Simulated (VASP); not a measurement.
Computed with RPBE GGA, VASP's PBE PAW potentials (set 64) (plane waves; VASP).

VASP ran on this input.

KPOINTS:
```
Automatic mesh
0
Gamma
1 1 1
0 0 0
```

**INCAR**
```
# general
SYSTEM  = Li atom
PREC    = Normal
ENCUT   = 520   # plane-wave cut-off (eV)
LREAL   = .False.
LASPH   = .True.
ISYM    = 0

# electronic loop
EDIFF   = 1E-6   # SCF stop (eV)
NELM    = 200
ALGO    = All   # all-band CG

# smearing
ISMEAR  = 0   # Gaussian
SIGMA   = 0.01   # width (eV)

# functional
GGA     = RP   # RPBE

# spin
ISPIN   = 2   # spin-polarised
MAGMOM  = 1
NUPDOWN = 1

# output
LWAVE   = .False.
LCHARG  = .False.
LORBIT  = 10
```

POSCAR:
```
Li atom
1
   12.0000000000     0.0000000000     0.0000000000
    0.0000000000    12.5000000000     0.0000000000
    0.0000000000     0.0000000000    13.0000000000
Li
1
Direct
  0.0000000000   0.0000000000   0.0000000000
```

POTCAR, in this order: Li_sv (PBE.64 set). Program: vasp_gam. Read from the step before: WAVECAR.

The resulting files:

**OSZICAR**
```
       N       E                     dE             d eps       ncg     rms           ort
SDA:   1    -0.273275869548E+00   -0.27328E+00    0.00000E+00     6   0.485E-02   0.000E+00
CGA:   2    -0.274514107534E+00   -0.12382E-02   -0.12369E-02     6   0.476E-02   0.263E-04
CGA:   3    -0.275124250973E+00   -0.61014E-03   -0.61211E-03     6   0.115E-02   0.294E-04
CGA:   4    -0.275312691301E+00   -0.18844E-03   -0.18882E-03     6   0.497E-03   0.110E-04
CGA:   5    -0.275406124435E+00   -0.93433E-04   -0.93489E-04     6   0.199E-03   0.729E-05
CGA:   6    -0.275443551642E+00   -0.37427E-04   -0.37438E-04     6   0.790E-04   0.139E-05
CGA:   7    -0.275461447932E+00   -0.17896E-04   -0.17922E-04     6   0.393E-04  -0.794E-06
CGA:   8    -0.275470267250E+00   -0.88193E-05   -0.89008E-05     6   0.139E-04  -0.249E-05
CGA:   9    -0.275473814084E+00   -0.35468E-05   -0.38819E-05     6   0.946E-05  -0.342E-05
SDA:  10    -0.275475739240E+00   -0.19252E-05   -0.24410E-05     6   0.723E-05  -0.389E-05
CGA:  11    -0.275477014275E+00   -0.12750E-05   -0.12646E-05     6   0.161E-05  -0.221E-06
CGA:  12    -0.275477431656E+00   -0.41738E-06   -0.43027E-06     6   0.470E-06  -0.224E-06
   1 F= -.27547743E+00 E0= -.27547743E+00  d E =-.242672E-44  mag=     1.0000
```

File OUTCAR:
```
------------------------ aborting loop because EDIFF is reached ----------------------------------------
  FORCE on cell =-STRESS in cart. coord.  units (eV):
  Direction    XX          YY          ZZ          XY          YZ          ZX
  --------------------------------------------------------------------------------------
  Total       -0.0256539     -0.0148413     -0.0197814      0.0000026      0.0000001     -0.0000008
  in kB       -0.0210780     -0.0121940     -0.0162530      0.0000021      0.0000000     -0.0000006
  external PRESSURE =      -0.0165084 kB  Pullay stress =       0.0000000 kB
  volume of cell :     1950.00
      direct lattice vectors                 reciprocal lattice vectors
    12.000000000  0.000000000  0.000000000     0.083333333  0.000000000  0.000000000
     0.000000000 12.500000000  0.000000000     0.000000000  0.080000000  0.000000000
     0.000000000  0.000000000 13.000000000     0.000000000  0.000000000  0.076923077
 POSITION                                       TOTAL-FORCE (eV/Angst)
 -----------------------------------------------------------------------------------
      0.00000      0.00000      0.00000         0.000035     -0.000044      0.000006
 -----------------------------------------------------------------------------------
    total drift:                                0.000035     -0.000044      0.000006
  FREE ENERGIE OF THE ION-ELECTRON SYSTEM (eV)
  ---------------------------------------------------
  free  energy   TOTEN  =        -0.2754774317 eV

  energy  without entropy=       -0.2754774317  energy(sigma->0) =       -0.27547743

 total charge

# of ion       s       p       d       tot
------------------------------------------
    1        2.035   0.000   0.000   2.035

 magnetization (x)

# of ion       s       p       d       tot
------------------------------------------
    1        0.056  -0.000   0.000   0.056
```
(Selected blocks of OUTCAR.)

The atom is in its doublet ground state, 1s² 2s¹.

The cell is a free atom in a box.
